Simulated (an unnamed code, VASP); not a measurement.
# Si (Fd-3m): VASP beside the unnamed code

Aim: how closely do two programs agree when they are given the same cell, functional and k mesh? The cell is taken from a series of runs on this material, whose earlier steps may have relaxed, scaled, displaced or heated it; both programs get it as it stands.

Method: plane waves, with VASP 6.6.1 beside it; PBEsol, in the unnamed code.

## Step 1: The starting structure

Symmetry: Fd-3m, No. 227, cubic system. The conventional cell has a = 5.433 Å, b = 5.433 Å, c = 5.433 Å, α = 90.00°, β = 90.00°, γ = 90.00°. Si has 4 Si at 2.35 Å nearest.

Structure file:

```xyz
2
Lattice="0.0000 2.7164 2.7164 2.7164 0.0000 2.7164 2.7164 2.7164 0.0000" Properties=species:S:1:pos:R:3 pbc="T T T"
Si    0.0000    0.0000    0.0000
Si    1.3582    1.3582    1.3582
```

## Step 2: VASP: relaxation of cell and atoms, PBEsol

The relaxed volume is the usual yardstick between codes: in a stiff, nearly cubic crystal its relative difference is about their pressure difference at one cell divided by the bulk modulus.

Lines of VASP's logs that name or quote its potential files are left out.

Input file INCAR:

```
SYSTEM = Si
PREC = Accurate
ENCUT = 500
EDIFF = 1E-07
NELM = 120
ISMEAR = 0
SIGMA = 0.01
LREAL = .FALSE.
ALGO = Normal
GGA = PS
NBANDS = 10
LORBIT = 11
LWAVE = .FALSE.
LCHARG = .FALSE.
ISIF = 3
IBRION = 2
NSW = 80
EDIFFG = -0.005
LASPH = .TRUE.
GGA_COMPAT = .FALSE.
NELMIN = 4
EFERMI = MIDGAP
```

Input file POSCAR:

```
Si
1.0
    0.0000000000      2.7163950000      2.7163950000
    2.7163950000      0.0000000000      2.7163950000
    2.7163950000      2.7163950000      0.0000000000
Si
2
Direct
    0.0000000000      0.0000000000      0.0000000000
    0.2499999080      0.2499999080      0.2499999080
```

Input file KPOINTS:

```
Automatic mesh
0
Gamma
9 9 9
0 0 0
```

The projector-augmented-wave data sets are Si (PBE family, release 64).

Launch:

```sh
> mpirun -np 1 vasp_std
```

Numbers of over 12 decimals in the logs are rounded to 6 here.

Output:

```text
[banner, memory and clock lines left out]
running    1 mpi-ranks, on    1 nodes
 distrk:  each k-point on    1 cores,    1 groups
 distr:  one band on    1 cores,    1 groups

 POSCAR found type information on POSCAR Si
 POSCAR found :  1 types and       2 ions
|                                                                             |
|               ----> ADVICE to this user running VASP <----                  |
|                                                                             |
|     You enforced a specific xc type in the INCAR file but a different       |
|     [... a line on the potential file left out ...]
|     I HOPE YOU KNOW WHAT YOU ARE DOING!                                     |
|                                                                             |

 LDA part: xc-table for (Slater+PW92), standard interpolation
 POSCAR, INCAR and KPOINTS ok, starting setup
 FFT: planning ... GRIDC
 FFT: planning ... GRID_SOFT
 FFT: planning ... GRID
 WAVECAR not read
 entering main loop
       N       E                     dE             d eps       ncg     rms          rms(c)
DAV:   1     0.395572488914E+01    0.39557E+01   -0.31306E+03   700   0.600E+02
DAV:   2    -0.113054242885E+02   -0.15261E+02   -0.14555E+02   954   0.808E+01
DAV:   3    -0.117120219456E+02   -0.40660E+00   -0.40588E+00   898   0.118E+01
DAV:   4    -0.117145397855E+02   -0.25178E-02   -0.25175E-02   860   0.111E+00
DAV:   5    -0.117145606238E+02   -0.20838E-04   -0.20838E-04   878   0.866E-02    0.496E+00
DAV:   6    -0.115609176930E+02    0.15364E+00   -0.87600E-02   794   0.127E+00    0.297E+00
DAV:   7    -0.114909815018E+02    0.69936E-01   -0.15445E-01   794   0.177E+00    0.184E-01
DAV:   8    -0.114915168125E+02   -0.53531E-03   -0.52840E-03   788   0.441E-01    0.790E-02
DAV:   9    -0.114915734087E+02   -0.56596E-04   -0.91199E-05   916   0.674E-02    0.544E-02
DAV:  10    -0.114915847068E+02   -0.11298E-04   -0.11954E-05   806   0.202E-02    0.829E-03
DAV:  11    -0.114915844611E+02    0.24571E-06   -0.41859E-07   936   0.362E-03    0.225E-03
DAV:  12    -0.114915844514E+02    0.97458E-08   -0.13534E-07   728   0.239E-03
   1 F= -.11491584E+02 E0= -.11491584E+02  d E =-.114916E+02
 curvature:   0.00 expect dE= 0.000E+00 dE for cont linesearch  0.000E+00
 trial: gam= 0.00000 g(F)=  0.116E-42 g(S)=  0.104E-03 ort = 0.000E+00 (trialstep = 0.100E+01)
 search vector abs. value=  0.104E-03
 bond charge predicted
       N       E                     dE             d eps       ncg     rms          rms(c)
DAV:   1    -0.114916457237E+02   -0.61263E-04   -0.15902E-03   758   0.187E-01    0.375E-02
DAV:   2    -0.114916148670E+02    0.30857E-04   -0.32798E-05   768   0.319E-02    0.234E-02
DAV:   3    -0.114915985125E+02    0.16355E-04   -0.31647E-05   750   0.238E-02    0.666E-03
DAV:   4    -0.114915983623E+02    0.15012E-06   -0.48482E-07   808   0.480E-03    0.585E-03
DAV:   5    -0.114915978389E+02    0.52343E-06   -0.40162E-08   410   0.128E-03    0.135E-03
DAV:   6    -0.114915978653E+02   -0.26354E-07   -0.33843E-09   380   0.411E-04
   2 F= -.11491598E+02 E0= -.11491598E+02  d E =-.134139E-04
 trial-energy change:   -0.000013  1 .order   -0.000016   -0.000104    0.000073
 step:   0.5693(harm=  0.5891)  dis= 0.00000  next Energy=   -11.491614 (dE=-0.293E-04)
 bond charge predicted
       N       E                     dE             d eps       ncg     rms          rms(c)
DAV:   1    -0.114916211788E+02   -0.23340E-04   -0.29496E-04   758   0.806E-02    0.161E-02
DAV:   2    -0.114916158304E+02    0.53484E-05   -0.60823E-06   764   0.137E-02    0.101E-02
DAV:   3    -0.114916136360E+02    0.21944E-05   -0.58675E-06   748   0.102E-02    0.288E-03
DAV:   4    -0.114916137027E+02   -0.66698E-07   -0.85321E-08   566   0.206E-03
   3 F= -.11491614E+02 E0= -.11491614E+02  d E =-.292513E-04
 curvature:  -0.29 expect dE=-0.280E-07 dE for cont linesearch -0.280E-07
 trial: gam=-0.02930 g(F)=  0.112E-41 g(S)=  0.953E-07 ort = 0.316E-05 (trialstep = 0.914E+00)
 search vector abs. value=  0.187E-09
 reached required accuracy - stopping structural energy minimisation
```

From OUTCAR (step 2):

```text
ion  position               nearest neighbor table
   1  0.000  0.000  0.000-   2 2.35   2 2.35   2 2.35   2 2.35
   2  0.250  0.250  0.250-   1 2.35   1 2.35   1 2.35   1 2.35

  LATTYP: Found a face centered cubic cell.
 ALAT       =     5.4327900000

 Subroutine GETGRP returns: Found 48 space group operations
 (whereof 24 operations were pure point group operations)

The static configuration has the point symmetry T_d .
 The point group associated with its full space group is O_h .

 Found     35 irreducible k-points:

   k-points           NKPTS =     35   k-points in BZ     NKDIM =     35   number of bands    NBANDS=     10

   dimension x,y,z NGX =    28 NGY =   28 NGZ =   28
   dimension x,y,z NGXF=    56 NGYF=   56 NGZF=   56

   ENCUT  =  500.0 eV  36.75 Ry    6.06 a.u.   7.00  7.00  7.00*2*pi/ulx,y,z

   NELECT =       8.0000    total number of electrons

 k-points in reciprocal lattice and weights: Automatic mesh
   0.00000000  0.00000000  0.00000000       0.001
   0.11111111  0.00000000  0.00000000       0.011
   0.22222222  0.00000000  0.00000000       0.011
   0.33333333  0.00000000  0.00000000       0.011
   0.44444444  0.00000000  0.00000000       0.011
   0.11111111  0.11111111  0.00000000       0.008
   0.22222222  0.11111111  0.00000000       0.033
   0.33333333  0.11111111  0.00000000       0.033
   0.44444444  0.11111111  0.00000000       0.033
[...]
-0.33333333  0.44444444  0.11111111       0.033
  -0.33333333  0.44444444  0.22222222       0.033

 average (electrostatic) potential at core
       1 -83.0661       2 -83.0662

 E-fermi :   5.9985

 k-point     1 :       0.0000    0.0000    0.0000
  band No.  band energies     occupation
      1      -6.2086      2.00000
      2       5.7632      2.00000
      3       5.7632      2.00000
      4       5.7632      2.00000
      5       8.2791      0.00000
      6       8.2791      0.00000
      7       8.2791      0.00000
      8       9.0565      0.00000
      9      13.4498      0.00000
    ...

 k-point     2 :       0.1111    0.0000    0.0000
  band No.  band energies     occupation
      1      -6.0469      2.00000
      2       4.4068      2.00000
      3       5.5230      2.00000
      4       5.5230      2.00000
      5       8.2459      0.00000
      6       8.6313      0.00000
      7       8.6313      0.00000
      8      10.1710      0.00000
      9      13.0167      0.00000
    ...

 k-point     3 :       0.2222    0.0000    0.0000
  band No.  band energies     occupation
      1      -5.5714      2.00000
      2       2.3227      2.00000
      3       5.0971      2.00000
      4       5.0971      2.00000
      5       7.8215      0.00000
      6       9.1569      0.00000
      7       9.1570      0.00000
      8      12.1240      0.00000
      9      12.7804      0.00000
    ...

  Total        0.0011478      0.0011478      0.0011478      0.0000000      0.0000000      0.0000000
  in kB        0.0458037      0.0458037      0.0458037      0.0000000      0.0000000      0.0000000
  external PRESSURE =       0.0458037 kB  Pullay stress =       0.0000000 kB

  energy-cutoff  :      500.00
  volume of cell :       40.15
      direct lattice vectors                 reciprocal lattice vectors
     0.000000000  2.717812232  2.717812232    -0.183971503  0.183971503  0.183971503
     2.717812232 -0.000000000  2.717812232     0.183971503 -0.183971503  0.183971503
     2.717812232  2.717812232  0.000000000     0.183971503  0.183971503 -0.183971503

 POSITION                                       TOTAL-FORCE (eV/Angst)
 -----------------------------------------------------------------------------------
      0.00000      0.00000      0.00000        -0.000000     -0.000000     -0.000000
      1.35891      1.35891      1.35891         0.000000      0.000000      0.000000
 -----------------------------------------------------------------------------------
    total drift:                                0.000025      0.000025      0.000025

  FREE ENERGIE OF THE ION-ELECTRON SYSTEM (eV)
  ---------------------------------------------------
  free  energy   TOTEN  =       -11.4916137027 eV

  energy  without entropy=      -11.4916137027  energy(sigma->0) =      -11.49161370

 reached required accuracy - stopping structural energy minimisation

 total charge
# of ion       s       p       d       tot
------------------------------------------
    1        0.752   0.937   0.000   1.689
    2        0.752   0.937   0.000   1.689
--------------------------------------------------
tot          1.504   1.874   0.000   3.378

[... 3 further parts left out ...]
```

## Step 3: unnamed code: relaxation of cell and atoms, PBEsol

The unnamed code runs on its default PAW (the set named soft_2) files.

The same cell, functional and mesh now go to the unnamed code.

Input file input.yaml:

```yaml
crystal:
  lattice:
    - [0.0, 2.7163948, 2.7163948]
    - [2.7163948, 0.0, 2.7163948]
    - [2.7163948, 2.7163948, 0.0]
  atoms:
    - { symbol: Si, position: [0.0, 0.0, 0.0] }
    - { symbol: Si, position: [0.25, 0.25, 0.25] }
basis:
  ecutwfc: 420
  xc_grid: 2
hamiltonian:
  xc: pbesol
kpoints:
  mp_grid: { grid: [9, 9, 9] }
scf:
  occupations: { method: fixed }
  max_iter: 100
relax:
  f_tol: 0.005
  max_steps: 60
  cell: {}
output:
  forces: true
  stress: true
checkpoint:
  write: "../cell.run"
  compress: false
  write_wavefunctions: false
  write_every: 100000
```

Launch:

```sh
> dft run input.yaml --threads 4 --pin off --max-ram 7536MiB --backend cpu --events-out ev --progress --plain --runs-dir out
```

Output:

```text
Engine: dft, x86_64-unknown-linux-gnu
Pseudopotentials: kind: paw
Pseudopotential: Si, paw, valence charge 4, recommended cutoff 420 eV (normal), Si.paw
Functional definition: PBEsol
  exchange = pbesol_x
  correlation = pbesol_c
Crystal: 2 atoms, lattice volume = 40.087 Å³
Basis set: ecut = 420 eV, 749 PW (Γ), exchange–correlation on 54×54×54 points (8 copies of the dense FFT grid, shifted against one another)
Bands: 8, of which v1, the nominal top of the filled ones, is band 4 counted from 1 (3 counted from 0)
Symmetry: 48 space group operations
Space group: Fd-3m (ITA 227), of the structure as read, at distance tolerance 3.4e-5 Å
k-points: 35 of 729
Non-local potential: Si, projectors of the file, l = 0: 2, l = 1: 2, l = 2: 2
PAW form: soft (Blöchl's): semilocal exchange-correlation on the pseudo side does not see the compensation charge
PAW frozen core: Si, regenerated for the run's functional, and the local potential with it (the file was generated under x = pbe(κ = 0.804, μ = 0.219515), c = pbe(β = 0.066725))
PAW one-centre angular grid: Si, 110 points (default); XC on 64 Gauss nodes
Initial density: superposition of atomic densities (neutral atoms: chi_scale 0, normalization atom), corrected by the library's trained network
Initial wavefunctions: pseudopotential atomic-orbital guess
Functional: x = pbesol(κ = 0.804, μ = 0.123457), c = pbesol(β = 0.046)
SCF iter   1: F=—  HF=-1242.983737 eV  |F-HF|=—  |Δ(HF+E_count)|=         —  Δρ=2.85e-3  dr2=3.66e-3  ethr=1.77e-3  ⟨swp⟩=4.2  Hψ=2013  notcnv=0  defer=60
preconditioner: auto → none  [insulator: Δε(μ)=0.451 eV  Ē_g=9.416 eV  n_scr=8 (ndim 8)  ℏωp=16.6 eV  f_vac=0.000  ε∞_Penn≈4.1]
SCF iter   2: F=—  HF=-1242.983292 eV  |F-HF|=—  |Δ(HF+E_count)|=   4.46e-4  Δρ=1.10e-3  dr2=4.51e-4  ethr=4.58e-5  ⟨swp⟩=1.8  Hψ=637  notcnv=0  defer=62
SCF iter   3: F=—  HF=-1242.983272 eV  |F-HF|=—  |Δ(HF+E_count)|=   1.95e-5  Δρ=1.72e-4  dr2=7.02e-6  ethr=5.64e-6  ⟨swp⟩=2.6  Hψ=452  notcnv=0  defer=60
SCF iter   4: F=—  HF=-1242.983280 eV  |F-HF|=—  |Δ(HF+E_count)|=   7.52e-6  Δρ=1.50e-5  dr2=6.40e-8  ethr=8.78e-8  ⟨swp⟩=2.0  Hψ=392  notcnv=0  defer=19
iter 5 did not close the SCF: its close was put off for the readings that it lacked (scf_convergence_deferred on its scf_iter line)
SCF iter   5: F=-1242.983280 eV  HF=-1242.983280 eV  |F-HF|=7.81e-10  |Δ(HF+E_count)|=   4.58e-9  Δρ=3.76e-6  dr2=3.02e-9  ethr=8.00e-10  ⟨swp⟩=2.0  Hψ=402  notcnv=0  defer=19
SCF iter   6: F=-1242.983280 eV  HF=-1242.983280 eV  |F-HF|=1.59e-11  |Δ(HF+E_count)|=   1.02e-9  Δρ=4.01e-7  dr2=4.45e-11  ethr=3.77e-11  ⟨swp⟩=1.4  Hψ=858  notcnv=0
SCF 1 converged in 6 iterations: F = -1242.983280 eV  dr2 = 4.45e-11
  greatest PAW one-centre occupation: 0.637 electrons in one spin orbital (limit 2), on the Si atom at site 1 (counted from 0), in its partial waves of l = 0
relax step   1: F+E_penalty+E_count = -1242.98327958 eV  Δ(F+E_penalty+E_count) = +0.000e0 eV  max|allowed force component| = 9.252e-18 eV/Å  Δτ_max = 0.0000 Å  P = +0.048 GPa  Ω = 40.087 Å³  (6 SCF iters, dr2 threshold 1.00e-7 eV, accepted)
Initial density: handed on by an earlier stage of this run
Initial wavefunctions: pseudopotential atomic-orbital guess (no wavefunctions were taken with the density)
iter 1 solved again at ethr=7.18e-8 eV; its pass at ethr=3.10e-3 eV (dr2=5.75e-6 eV) is discarded
SCF iter   1: F=—  HF=-1242.983272 eV  |F-HF|=—  |Δ(HF+E_count)|=         —  Δρ=8.92e-7  dr2=1.89e-10  ethr=7.18e-8  ⟨swp⟩=2.9  Hψ=2827  notcnv=0  defer=63
eigensolver tolerance schedule: the retry pair's looser diagonalisation over-reported the residual by 30375.37 of it (diagonalisation noise at 2.38 of the residual, at the tolerance the schedule requests for it); recorded, not acted on — ethr = c·dr2/N_el stays at c = 1.0e-1
preconditioner: auto → none  [insulator: Δε(μ)=0.473 eV  Ē_g=9.423 eV  n_scr=8 (ndim 8)  ℏωp=16.6 eV  f_vac=0.000  ε∞_Penn≈4.1]
SCF iter   2: F=—  HF=-1242.983280 eV  |F-HF|=—  |Δ(HF+E_count)|=   7.29e-6  Δρ=1.24e-7  dr2=3.16e-12  ethr=1.00e-12  ⟨swp⟩=4.2  Hψ=1374  notcnv=0
SCF iter   3: F=-1242.983280 eV  HF=-1242.983280 eV  |F-HF|=0.00e0  |Δ(HF+E_count)|=  1.82e-12  Δρ=6.48e-8  dr2=6.45e-13  ethr=1.00e-12  ⟨swp⟩=3.1  Hψ=983  notcnv=0
SCF 2 converged in 3 iterations: F = -1242.983280 eV  dr2 = 6.45e-13
relax step   2: F+E_penalty+E_count = -1242.98327958 eV  Δ(F+E_penalty+E_count) = -4.775e-12 eV  max|allowed force component| = 4.626e-18 eV/Å  Δτ_max = 0.0000 Å  P = +0.047 GPa  Ω = 40.087 Å³  stress off target by 4.75e-2 GPa  SCF on the basis re-selected at this cell (its energy is not comparable with the rows above)  (3 SCF iters)
basis re-selected at this cell: Δ(F+E_penalty+E_count) = -4.775e-12 eV, ΔP = -0.000 GPa vs the last step (what re-selecting the basis moved, of the pressure what is left beyond the Pulay correction that the steps carried, after the strain that the cell walked since its last selection, with what the two solves' SCF thresholds leave and, on support functions, any second-order correction that the steps lacked; it is no  [...]
SCF converged after 3 iterations
Free energy (F): -1242.983280 eV
Harris-Foulkes:  -1242.983280 eV  (|F-HF|=0.00e0)
Internal energy: -1242.983280 eV  (E = F + TS)
E sigma→0 (E₀):  -1242.983280 eV
Fermi energy:    6.170304 eV
--- Per-component energies (eV) ---
  E_band       = 8.706327
  E_kinetic    = 80.546870
  E_local      = -54.680459  (includes V_loc(G=0)·N_el)
  E_nonlocal   = 52.110757
  E_hartree    = 14.649413
  E_xc         = -109.335465
  E_vxc        = -93.631831  (∫ρ·V_xc dr)
  E_paw        = -997.893616  (= ΣΔE_a)
  E_vpaw       = -4.937844  (= ΣTr[D̂ρ^β])
  E_aug_tail   = 0.000012  (compensation charges beyond the density's cutoff)
  E_ewald      = -228.443913
  E_core_change = 0.063121  (= ΣΔE_core)
  E_smearing   = -0.000000  (= −TS)
  E_closure    = 0.000000  (closes the sum)
  Σ components = -1242.983280   (vs F -1242.983280, Δ=0.00e0)
--- Forces (eV/Å), atoms counted from 1 ---
  atom   1  Si     0.00000000    -0.00000000    -0.00000000
  atom   2  Si     0.00000000    -0.00000000    -0.00000000
  max |Σ_I F_I| component: 2.31e-17 eV/Å
--- Stress (GPa, compression-positive) ---
        0.047498       0.000000      -0.000000
        0.000000       0.047498       0.000000
        0.000000       0.000000       0.047498
  P = ⅓ Tr σ = 0.0475 GPa (0.475 kbar)
--- Relaxed structure (1 steps of the walk, 1 accepted, 1 SCFs on fresh bases) ---
  F+E_penalty+E_count = -1242.98327958 eV   max|allowed force component| = 4.626e-18 eV/Å   (the final SCF, on the basis selected at the relaxed cell)
  cell:  # Å, volume = 40.0875 Å³
    - [0.0, 2.7163948, 2.7163948]
    - [2.7163948, 0.0, 2.7163948]
    - [2.7163948, 2.7163948, 0.0]
  atoms:
    - { symbol: Si, position: [0.0, 0.0, 0.0] }
    - { symbol: Si, position: [0.25, 0.25, 0.25] }
```

Run time: 0.4 s. Hardware: 4 threads of Intel Xeon Platinum 8559C (Emerald Rapids), shared host; peak memory 0.35 GiB.

## Step 4: Comparison

Known differences besides the potentials themselves: fixed occupations in the unnamed code, narrow Gaussian smearing in VASP; the cutoff is 420 eV in the unnamed code and 500 eV in VASP; the unnamed code makes its cores anew for this functional, VASP keeps those of its PBE data sets; the unnamed code adds a Pulay correction to the stress that steers its cell, VASP none. Total energies have different zeros and are not compared.

Both answers:

```
                                         quantity  unnamed  VASP  difference
                                      volume (Å³)   40.09  40.15     -0.16 %
edge a after relaxation, in the typed setting (Å)   3.842  3.844     -0.05 %
```

## Step 5: What came out

| Quantity | Value |
| --- | --- |
| difference in volume (relaxation of cell and atoms, PBEsol) | -0.16 % |

In words: The difference in volume is -0.16 % (relaxation of cell and atoms, PBEsol), within the 1.2 % picked in this series as the mark of a large difference, as far as the stopping tolerances let one tell. How closely two codes agree says nothing of how well the functional describes the real material.

[Lines on the potential files, build, host, timing and source positions are cut from VASP's logs without a mark.]

[Logs are printed without paths, hosts, clocks, repeated set-up lines and the standing remarks that a program may print on its own settings, such as how far it seeks lower states.]

[Hosts, paths, dates, database ids (printed as entryN), source tags and the programs' standing remarks are cut or masked in the printed files.]

[VASP runs that did not converge can be left out without a line of their own.]
